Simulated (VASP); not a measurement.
# AlRh3 (P6mm) in VASP: a series of runs

AlRh3 is run at these levels: PBE; tasks: relaxation of cell and atoms, single point.

Program: VASP 6.6.1. These are calculated values, not measurements. Logs are shortened: lines on timing, memory, paths and dates and some standing lists are left out, and cuts for length are marked.

## Step 1: The cell of the first run

The structure is hexagonal, space group P6mm (No. 183). Conventional cell: a = 3.915 Å, b = 3.915 Å, c = 4.724 Å, α = 90.00°, β = 90.00°, γ = 120.00°. Al (site symmetry 6mm) has 8 Rh at 2.07 to 2.69 Å within 2.7 Å. Within 2.7 Å of Rh (site symmetry 6mm) lie 2 Al at 2.07 to 2.66 Å and 6 Rh at 2.56 Å. Rh (site symmetry 3m) has 6 Rh at 2.26 to 2.56 Å and 3 Al at 2.69 Å within 3.0 Å.

The cell was generated, and may not be a known phase.

## Step 2: Relaxation of cell and atoms, PBE

File INCAR:

```
PREC = Accurate ; ENCUT = 500
EDIFF = 1E-7 ; ISMEAR = 0
SIGMA = 0.1 ; LREAL = False
LASPH = True ; NELM = 120
ALGO = Normal ; ISIF = 3
LWAVE = False ; LCHARG = False
GGA = PE ; IBRION = 2
NSW = 90 ; EDIFFG = -0.04
GGA_COMPAT = False ; NELMIN = 4
```

File KPOINTS:

```
Automatic mesh
0
Gamma
  6 6 4
```

File POSCAR:

```
AlRh3
1.0
    3.9146302000      0.0000000000      0.0000000000
   -1.9573151000      3.3901692000      0.0000000000
    0.0000000000      0.0000000000      4.7244824400
Al Rh
1 3
Direct
    0.0000000000      0.0000000000      0.9162149200
    0.0000000000      0.0000000000      0.3539330000
    0.3333333300      0.6666666700      0.6085706800
    0.6666666700      0.3333333300      0.6085706800
```

Potentials or basis: VASP PAW PBE potentials, release 64 (Al, Rh_pv).

Launch:

```
$ cat potpaw_PBE.64/Al/POTCAR potpaw_PBE.64/Rh_pv/POTCAR > POTCAR
$ mpirun -np 1 vasp_std > vasp.out
```

OUTCAR:

```text
PREC = Accurate
   ENCUT = 500
   EDIFF = 1E-7
   ISMEAR = 0
   LREAL = False
   LASPH = True
   NELM = 120
   ISIF = 3
   GGA = PE
   IBRION = 2
   NSW = 90
   EDIFFG = -0.04
   NELMIN = 4

 ion  position               nearest neighbor table
   1  0.000  0.000  0.916-   2 2.07   2 2.66   4 2.69   3 2.69   4 2.69   3 2.69   4 2.69   3 2.69

   2  0.000  0.000  0.354-   1 2.07   3 2.56   4 2.56   4 2.56   3 2.56   4 2.56   3 2.56   1 2.66

   3  0.333  0.667  0.609-   4 2.26   4 2.26   4 2.26   2 2.56   2 2.56   2 2.56   1 2.69   1 2.69
                             1 2.69
   4  0.667  0.333  0.609-   3 2.26   3 2.26   3 2.26   2 2.56   2 2.56   2 2.56   1 2.69   1 2.69
                             1 2.69

  LATTYP: Found a hexagonal cell.
 ALAT       =     3.9146302000
 C/A-ratio  =     1.2068783509

  Lattice vectors:

 A1 = (   3.9146302000,   0.0000000000,   0.0000000000)
 A2 = (  -1.9573151000,   3.3901692000,   0.0000000000)
 A3 = (   0.0000000000,   0.0000000000,   4.7244824400)

Analysis of symmetry for initial positions (statically):
=====================================================================
 Subroutine PRICEL returns:
 Original cell was already a primitive cell.

 Routine SETGRP: Setting up the symmetry group for a
 hexagonal supercell.

 Subroutine GETGRP returns: Found 12 space group operations
 (whereof 12 operations were pure point group operations)
 out of a pool of 24 trial point group operations.

The static configuration has the point symmetry C_6v.

Analysis of symmetry for dynamics (positions and initial velocities):
=====================================================================
 Subroutine PRICEL returns:
 Original cell was already a primitive cell.

 Routine SETGRP: Setting up the symmetry group for a
 hexagonal supercell.

 Subroutine GETGRP returns: Found 12 space group operations
 (whereof 12 operations were pure point group operations)
 out of a pool of 24 trial point group operations.

The dynamic configuration has the point symmetry C_6v.

 Subroutine INISYM returns: Found 12 space group operations
 (whereof 12 operations are pure point group operations),
 and found     1 'primitive' translations

----------------------------------------------------------------------------------------

                                     Primitive cell

  volume of cell :      62.6998

  direct lattice vectors                    reciprocal lattice vectors
     3.914630200  0.000000000  0.000000000     0.255451971  0.147485264  0.000000000
    -1.957315100  3.390169200  0.000000000     0.000000000  0.294970528  0.000000000
     0.000000000  0.000000000  4.724482440     0.000000000  0.000000000  0.211663397

  length of vectors
     3.914630200  3.914630200  4.724482440     0.294970528  0.294970528  0.211663397

  position of ions in fractional coordinates (direct lattice)
     0.000000000  0.000000000  0.916214920
     0.000000000  0.000000000  0.353933000
     0.333333330  0.666666670  0.608570680
     0.666666670  0.333333330  0.608570680

  ion indices of the primitive-cell ions
   primitive index   ion index
                 1           1
                 2           2
                 3           3
                 4           4

----------------------------------------------------------------------------------------

 KPOINTS: Automatic mesh

Automatic generation of k-mesh.
 Grid dimensions read from file:
 generate k-points for:    6    6    4

 Generating k-lattice:

  Cartesian coordinates                     Fractional coordinates (reciprocal lattice)
     0.042575328  0.024580877  0.000000000     0.166666667  0.000000000  0.000000000
     0.000000000  0.049161755  0.000000000     0.000000000  0.166666667  0.000000000
     0.000000000  0.000000000  0.052915849     0.000000000  0.000000000  0.250000000

  Length of vectors
     0.049161755  0.049161755  0.052915849

  Shift w.r.t. Gamma in fractional coordinates (k-lattice)
     0.000000000  0.000000000  0.000000000

 Subroutine IBZKPT returns following result:
 ===========================================

 Found     21 irreducible k-points:

 Following reciprocal coordinates:
            Coordinates               Weight
  0.000000  0.000000  0.000000      1.000000
  0.166667  0.000000  0.000000      6.000000
  0.333333 -0.000000  0.000000      6.000000
  0.500000  0.000000  0.000000      3.000000
  0.166667  0.166667  0.000000      6.000000
  0.333333  0.166667  0.000000     12.000000
[... 13 lines left out ...]
  0.333333  0.166667  0.500000     12.000000
  0.333333  0.333333  0.500000      2.000000
   k-points           NKPTS =     21   k-points in BZ     NKDIM =     21   number of bands    NBANDS=     28
   number of dos      NEDOS =    301   number of ions     NIONS =      4
   total plane-waves  NPLWV =  32400
   dimension x,y,z NGX =    30 NGY =   30 NGZ =   36
   dimension x,y,z NGXF=    60 NGYF=   60 NGZF=   72
   ions per type =               1   3
   NGX,Y,Z   is equivalent  to a cutoff of  12.74, 12.74, 12.67 a.u.
   NGXF,Y,Z  is equivalent  to a cutoff of  25.48, 25.48, 25.34 a.u.
 SYSTEM =  unknown system
   PREC   = accura    normal or accurate (medium, high low for compatibility)
   ISTART =      0    job   : 0-new  1-cont  2-samecut
   ICHARG =      2    charge: 1-file 2-atom 10-const
   ISPIN  =      1    spin polarized calculation?
   LNONCOLLINEAR =      F non collinear calculations
   LSORBIT =      F    spin-orbit coupling
   LASPH  =      T    aspherical Exc in radial PAW
   ENCUT  =  500.0 eV  36.75 Ry    6.06 a.u.   7.14  7.14  8.61*2*pi/ulx,y,z
   NELM   =    120;   NELMIN=  4; NELMDL= -5     # of ELM steps
   EDIFF  = 0.1E-06   stopping-criterion for ELM
   LREAL  =      F    real-space projection
   EDIFFG = -.4E-01   stopping-criterion for IOM
   NSW    =     90    number of steps for IOM
   IBRION =      2    ionic relax: 0-MD 1-quasi-New 2-CG
   NFREE  =      1    steps in history (QN), initial steepest desc. (CG)
   ISIF   =      3    stress and relaxation
   ISYM   =      2    0-nonsym 1-usesym 2-fastsym
   POTIM  = 0.5000    time-step for ionic-motion
   TEBEG  =    0.0;   TEEND  =   0.0 temperature during run
   PSTRESS=    0.0 pullay stress
   NELECT =      48.0000    total number of electrons
   NUPDOWN=      -1.0000    fix difference up-down
   EMIN   =  10.00;   EMAX   =-10.00  energy-range for DOS
   EFERMI =   0.00;   METHOD = LEGACY
   ISMEAR =     0;   SIGMA  =   0.10  broadening in eV -4-tet -1-fermi 0-gaus
   EFERMI_NEDOS =   21; number of points for ismear=-14 and -15
   IALGO  =     38    algorithm
   IMIX   =      4    mixing-type and parameters
     AMIX     =   0.40;   BMIX     =  1.00
     AMIX_MAG =   1.60;   BMIX_MAG =  1.00
  volume/ion in A,a.u.               =      15.67       105.78
  Fermi-wavevector in a.u.,A,eV,Ry     =   1.497614  2.830079 30.515781  2.242847
  Thomas-Fermi vector in A             =   2.609479
   LORBIT       =      0    0 simple, 1 ext, 2 COOP (PROOUT), +10 PAW based schemes
   GGA     = PE    functional components
   LHFCALC =     F    Hartree Fock is set to
   AEXX    =    0.0000 exact exchange contribution
   IVDW    =     0    specifies the selected vdW correction
   LEPSILON=     F    determine dielectric tensor
   LRPA    =     F    only Hartree local field effects (RPA)
 conjugate gradient relaxation of ions
 non-spin polarized calculation
 Gauss-broadening in eV      SIGMA  =   0.10
  energy-cutoff  :      500.00
  volume of cell :       62.70
 maximum number of plane-waves:      1614
 NGX is ok and might be reduce to    30
   NGX = 15   NGY = 15   NGZ = 17

--------------------------------------- Ionic step        1  -------------------------------------------

 number of electron      47.9999992 magnetization

 Free energy of the ion-electron system (eV)
  ---------------------------------------------------
  ext. energy  EPLUGINS =         0.00000000
  ---------------------------------------------------
  free energy    TOTEN  =       -22.29002016 eV

  energy without entropy =      -22.26208208  energy(sigma->0) =      -22.27605112

------------------------ aborting loop because EDIFF is reached ----------------------------------------

  FORCE on cell =-STRESS in cart. coord.  units (eV):
  Direction    XX          YY          ZZ          XY          YZ          ZX
  --------------------------------------------------------------------------------------
  -------------------------------------------------------------------------------------
  Total       19.4474498     19.4474498     13.7361127      0.0000000     -0.0000000      0.0000000
  in kB      496.9433538    496.9433539    351.0007722      0.0000000     -0.0000000      0.0000000
  external PRESSURE =     448.2958267 kB  Pullay stress =       0.0000000 kB
[... 23 lines left out ...]
  energy  without entropy=      -22.2620820842  energy(sigma->0) =      -22.27605112

--------------------------------------- Ionic step        2  -------------------------------------------

 number of electron      47.9999964 magnetization

 E-fermi :   2.9076     XC(G=0):  -9.1566

 val. band max:        2.8892375953   @ k =   0.3333   0.1667   0.2500
 cond. band min:       2.9102967493   @ k =   0.1667   0.0000   0.0000
 fundamental gap:      0.0210591540
 Fermi energy:         2.9076188597

 k-point     1 :       0.0000    0.0000    0.0000
  band No.  band energies     occupation
      1     -42.8509      2.00000
      2     -42.8509      2.00000
      3     -42.6779      2.00000
      4     -42.6779      2.00000
      5     -42.4483      2.00000
      6     -42.3997      2.00000
[... 709 lines left out ...]
  FREE ENERGIE OF THE ION-ELECTRON SYSTEM (eV)
  ---------------------------------------------------
  free  energy   TOTEN  =       -24.2108997288 eV

  energy  without entropy=      -24.1803722092  energy(sigma->0) =      -24.19563597

[... ionic steps 4 to 11 ...]

--------------------------------------- Ionic step       12  -------------------------------------------

 number of electron      48.0000001 magnetization

------------------------ aborting loop because EDIFF is reached ----------------------------------------

  FORCE on cell =-STRESS in cart. coord.  units (eV):
  Direction    XX          YY          ZZ          XY          YZ          ZX
  --------------------------------------------------------------------------------------
  -------------------------------------------------------------------------------------
  Total       -0.1968188     -0.1968188      0.1093658      0.0000000     -0.0000000     -0.0000000
  in kB       -4.1273720     -4.1273720      2.2934453      0.0000000     -0.0000000     -0.0000000
  external PRESSURE =      -1.9870995 kB  Pullay stress =       0.0000000 kB
[... 61 lines left out ...]
  energy  without entropy=      -24.2928052727  energy(sigma->0) =      -24.30687112

--------------------------------------- Ionic step       14  -------------------------------------------

 number of electron      48.0000003 magnetization

 Free energy of the ion-electron system (eV)
  ---------------------------------------------------
  ext. energy  EPLUGINS =         0.00000000
  ---------------------------------------------------
  free energy    TOTEN  =       -24.32129148 eV

  energy without entropy =      -24.29333597  energy(sigma->0) =      -24.30731372

 E-fermi :   6.6563     XC(G=0): -11.0028

 val. band max:        6.6375811341   @ k =   0.3333   0.1667   0.2500
 cond. band min:       6.6641790283   @ k =   0.1667   0.0000   0.0000
 fundamental gap:      0.0265978941
 Fermi energy:         6.6562534064

 k-point     1 :       0.0000    0.0000    0.0000
  band No.  band energies     occupation
      1     -40.1272      2.00000
      2     -40.1272      2.00000
      3     -39.5208      2.00000
      4     -39.5208      2.00000
      5     -39.4410      2.00000
      6     -39.2712      2.00000
[... 671 lines left out ...]
  FREE ENERGIE OF THE ION-ELECTRON SYSTEM (eV)
  ---------------------------------------------------
  free  energy   TOTEN  =       -24.3212914825 eV

  energy  without entropy=      -24.2933359674  energy(sigma->0) =      -24.30731372

 reached required accuracy - stopping structural energy minimisation
```

It took 12 min on 1 thread of Intel Xeon 8259CL, shared host; peak memory 0.2 GiB.

Results:

```yaml
Free_energy: -24.3213 eV
Relaxed_volume: 19.06 Å³/atom
Relaxed_cell: a = 4.233 Å, b = 4.233 Å, c = 4.914 Å, α = 90.00°, β = 90.00°, γ = 120.00°
Space_group_after_relaxing_to_0.1_Å: P6mm (No. 183)
Energy_gained_by_relaxing: 507.8 meV/atom
Ionic_steps: 14
Pressure_after_relaxing: 0.2 GPa
Largest_force_after_relaxing: 0.022 eV/Å
Band_gap_on_the_k_mesh: zero (bands 24 and 25 overlap by 0.27 eV)
```

Forces in eV/Å, atoms in the order of the input:
```
Al   0.000  0.000 -0.012
Rh   0.000  0.000  0.022
Rh   0.000  0.000 -0.005
Rh   0.000  0.000 -0.005
```

Step by step:
```csv
step,energy change (eV),largest force (eV/Å),pressure (GPa),volume (Å³)
1,0.0000,4.1342,44.83,62.70
2,1.2789,1.1606,-20.42,111.39
3,-1.9209,1.1745,-4.55,79.12
4,-1.9401,1.2617,-2.34,77.73
5,-1.9417,1.3023,-1.31,77.13
6,-2.0117,0.2432,1.28,76.13
7,-2.0117,0.2345,1.31,76.12
8,-2.0227,0.2113,-1.28,77.34
9,-2.0238,0.1926,-0.69,77.04
10,-2.0286,0.1671,-0.10,76.55
11,-2.0296,0.1512,0.33,76.20
12,-2.0309,0.0451,-0.20,76.40
13,-2.0309,0.0450,-0.20,76.40
14,-2.0313,0.0220,0.20,76.24
```

Final structure:
```xyz
4
Lattice="4.2327 0.0000 0.0000 -2.1163 3.6656 0.0000 0.0000 0.0000 4.9136" Properties=species:S:1:pos:R:3 pbc="T T T"
Al    0.0000    0.0000    4.3172
Rh    0.0000    0.0000    1.8246
Rh    0.0000    2.4437    3.0399
Rh    2.1163    1.2219    3.0399
```

Caveat: the volume moved by over 15 % at a fixed basis, so the end points are rough.

## Step 3: Single point, PBE

This run uses another cell than the first one, of 19.11 Å³/atom.

File INCAR:

```
SYSTEM = AlRh3
PREC     = Accurate       ! precision mode
ENCUT    = 500            ! plane-wave cutoff, eV
EDIFF    = 1E-6           ! SCF threshold, eV
ISMEAR   = 0              ! smearing method
SIGMA    = 0.1            ! smearing width, eV
LREAL    = .FALSE.        ! projectors in reciprocal space
LASPH    = .TRUE.         ! aspherical terms in the spheres
NELM     = 120            ! most SCF steps
ALGO     = Normal         ! electronic algorithm
ISIF     = 2              ! what is computed and relaxed
LWAVE    = .FALSE.        ! write WAVECAR
LCHARG   = .TRUE.         ! write CHGCAR
GGA      = PE             ! functional
LELF     = .TRUE.         ! ELF
LVHAR    = .TRUE.       
NBANDS   = 32             ! bands
GGA_COMPAT= .FALSE.
```

File KPOINTS:

```
regular mesh
0
G
  12 12 10
  0 0 0
```

File POSCAR:

```
AlRh3
1.0
    4.2386156712      0.0000000000      0.0000000000
   -2.1193078356      3.6707488481      0.0000000000
    0.0000000000      0.0000000000      4.9120463097
Al Rh
1 3
Direct
    0.0000000000      0.0000000000      0.8786292817
    0.0000000000      0.0000000000      0.3719525808
    0.3333333333      0.6666666667      0.6183537087
    0.6666666667      0.3333333333      0.6183537087
```

Potentials or basis: VASP PAW PBE potentials, release 64 (Al, Rh_pv).

Launch:

```
$ cat potpaw_PBE.64/Al/POTCAR potpaw_PBE.64/Rh_pv/POTCAR > POTCAR
$ mpirun -np 1 vasp_std > vasp.out
```

It took 5.1 min on 1 thread of Intel Xeon 8259CL, shared host; peak memory 0.33 GiB.

It converged, with:

| Property | Result |
| --- | --- |
| Free energy | -24.3359 eV |
| Pressure | 0.1 GPa |
| Largest force | 0.009 eV/Å |
| Band gap on the k mesh | zero (bands 24 and 25 overlap by 0.31 eV) |

Forces in eV/Å, atoms in the order of the input:
```
Al   0.000  0.000 -0.009
Rh   0.000  0.000  0.006
Rh   0.000  0.000  0.002
Rh   0.000  0.000  0.002
```

Levels at points of the mesh, in eV from the Fermi level:
```csv
k point,band 21,band 22,band 23,band 24,band 25,band 26,band 27,band 28
"(0.00, 0.00, 0.00)",-0.75,-0.75,-0.44,-0.15,-0.15,1.10,2.09,5.52
"(0.50, 0.00, 0.00)",-1.17,-1.00,-0.46,-0.33,0.88,1.01,1.52,1.91
"(0.00, 0.00, 0.50)",-1.12,-0.60,-0.60,-0.32,-0.20,-0.20,5.92,6.18
"(0.50, 0.00, 0.50)",-1.45,-1.10,-0.34,-0.11,0.98,1.02,1.30,1.84
```

## Step 4: Single point, PBE, collinear spin, ferromagnetic start

This run uses another cell than the first one, of 19.12 Å³/atom.

File INCAR:

```
SYSTEM = AlRh3
PREC = Accurate
ENCUT = 500
EDIFF = 1E-6
ISMEAR = 0
SIGMA = 0.1
LREAL = .FALSE.
LASPH = .TRUE.
NELM = 200
ALGO = Normal
ISIF = 2
LWAVE = .FALSE.
LCHARG = .FALSE.
ISPIN = 2
MAGMOM = 0 1 1 1
LORBIT = 11
LMAXMIX = 4
GGA = PE
NBANDS = 36
GGA_COMPAT = .FALSE.
```

File KPOINTS:

```
Automatic mesh
0
G
  6 6 4
  0 0 0
```

File POSCAR:

```
AlRh3
1.0
    4.2381178022      0.0000000000      0.0000000000
   -2.1190589011      3.6703176809      0.0000000000
    0.0000000000      0.0000000000      4.9154938878
Al Rh
1 3
Direct
    0.0000000000      0.0000000000      0.8785992362
    0.0000000000      0.0000000000      0.3718103184
    0.3333333333      0.6666666667      0.6184398627
    0.6666666667      0.3333333333      0.6184398627
```

Launch:

```
$ cat potpaw_PBE.64/Al/POTCAR potpaw_PBE.64/Rh_pv/POTCAR > POTCAR
$ mpirun -np 1 vasp_std > vasp.out
```

Run time: 2.6 min. Hardware: 1 thread of Intel Xeon 8259CL, shared host; peak memory 0.26 GiB.

The run converged. Its results:

| Property | Result |
| --- | --- |
| Free energy | -24.3314 eV |
| Pressure | 0.1 GPa |
| Largest force | 0.008 eV/Å |
| Band gap on the k mesh | zero (filled and empty bands overlap) |
| Net moment | 0.00 μB per cell |
| Valence electrons inside the program's atomic spheres | Al 0.76; Rh 13.82, 13.85 (each value once) |

Forces in eV/Å, atoms in the order of the input:
```
Al   0.000  0.000 -0.008
Rh   0.000  0.000  0.007
Rh   0.000  0.000  0.000
Rh   0.000  0.000  0.000
```

Levels at points of the mesh, in eV from the Fermi level:
Spin up:
```csv
k point,band 22,band 23,band 24,band 25,band 26,band 27
"(0.00, 0.00, 0.00)",-0.77,-0.45,-0.17,-0.17,1.07,2.07
"(0.50, 0.00, 0.00)",-1.02,-0.48,-0.35,0.87,0.99,1.50
"(0.00, 0.00, 0.50)",-0.62,-0.62,-0.33,-0.22,-0.22,5.90
"(0.50, 0.00, 0.50)",-1.12,-0.36,-0.13,0.97,1.00,1.29
```
Spin down:
```csv
k point,band 21,band 22,band 23,band 24,band 25,band 26,band 27,band 28
"(0.00, 0.00, 0.00)",-0.77,-0.77,-0.45,-0.17,-0.17,1.07,2.07,5.50
"(0.50, 0.00, 0.00)",-1.18,-1.02,-0.48,-0.35,0.87,0.99,1.50,1.88
"(0.00, 0.00, 0.50)",-1.14,-0.62,-0.62,-0.33,-0.22,-0.22,5.90,6.16
"(0.50, 0.00, 0.50)",-1.46,-1.12,-0.36,-0.13,0.97,1.00,1.29,1.83
```

[end of part 1 of 2]

The gap in the log of VASP goes by the Fermi energy; the results here count the filled bands.